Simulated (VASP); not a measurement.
```xyz
2
Lattice="0.0000 3.3243 3.3243 3.3243 0.0000 3.3243 3.3243 3.3243 0.0000" Properties=species:S:1:pos:R:3 pbc="T T T"
Sn     0.0000     0.0000     0.0000
Sn     1.6622     1.6622     1.6622
```

Method: PW91 GGA, VASP's PBE PAW potentials (set 64) (plane waves; VASP). Settings: 520 eV cut-off, Gaussian smearing of 0.050 eV, potentials Sn_d.

Unless said otherwise, spin-orbit coupling is left out, though it shifts the bands of the heavy elements here.

### Question
What does the run give for the band gap (along the path) with the smallest direct gap where there is one?

### Answer

band gap (along the path): none (metal, semimetal or under 0.01 eV)

The absolute energy has meaning only against runs of the same code, potentials and settings.

The compound is Sn in the diamond structure, grey tin, stable below 13 °C. It was relaxed first, which changed the volume by +8 %.
